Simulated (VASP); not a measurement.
All values below come from LDA (Ceperley-Alder, Perdew-Zunger), VASP's LDA PAW potentials (set 64) (plane waves; VASP).

Input for VASP

### INCAR
```
! general
SYSTEM =ZnRuO3
PREC   =Accurate
ENCUT  =400
LREAL  =.False.
LASPH  =.True.

! electronic loop
EDIFF  =1E-6
NELM   =100
ALGO   =Normal
LMAXMIX=4

! smearing
ISMEAR =-1
SIGMA  =0.136

! ions
ISIF   =2

! output
LWAVE  =.False.
LCHARG =.False.
```

KPOINTS:
```
Regular mesh
0
G
  7 7 7
0 0 0
```

File POSCAR:
```
ZnRuO3
1
    3.6116620000     0.0000000000     0.0000000000
    0.0000000000     3.6116620000     0.0000000000
    0.0000000000     0.0000000000     3.6950360000
Ru Zn O
1 1 3
Direct
  0.5000000000   0.5000000000   0.4517000000
  0.0000000000   0.0000000000   0.0000000000
  0.5000000000   0.5000000000   0.8973000000
  0.5000000000   0.0000000000   0.3785000000
  0.0000000000   0.5000000000   0.3785000000
```

POTCAR, in this order: Ru_pv Zn O (LDA.64 set). Program: vasp_std.

At this cut-off the stress carries a Pulay error, which pulls relaxed volumes low.

Question: What does the run give for the energy per atom (σ→0), pressure, largest force, band gap (on the k-mesh)?

Answer: 
```yaml
energy per atom (σ→0): -6.342 eV/atom
band gap (on the k-mesh): none (metal, semimetal or under 0.01 eV)
pressure: 39.09 GPa
largest_force: 0.30448 Ry/bohr
```

**OSZICAR**
```
...
DAV:   8    -0.318372542797E+02    0.34166E+00   -0.24257E+00  2580   0.224E+01    0.802E+00
DAV:   9    -0.318086993861E+02    0.28555E-01   -0.16310E-01  2838   0.932E+00    0.397E-01
DAV:  10    -0.318101217410E+02   -0.14224E-02   -0.23396E-02  2172   0.109E+00    0.216E-01
DAV:  11    -0.318100959448E+02    0.25796E-04   -0.10012E-03  3036   0.543E-01    0.101E-01
DAV:  12    -0.318100778820E+02    0.18063E-04   -0.15603E-04  2972   0.244E-01    0.195E-02
DAV:  13    -0.318100791499E+02   -0.12679E-05   -0.29532E-05  2960   0.497E-02    0.154E-02
DAV:  14    -0.318100788284E+02    0.32155E-06   -0.49055E-06  2212   0.278E-02
   1 F= -.31810079E+02 E0= -.31711362E+02  d E =-.197434E+00
```

The structure was generated: ZnRuO3 was put into an ordered model structure, which need not be its known phase. The cell was not relaxed at this level.
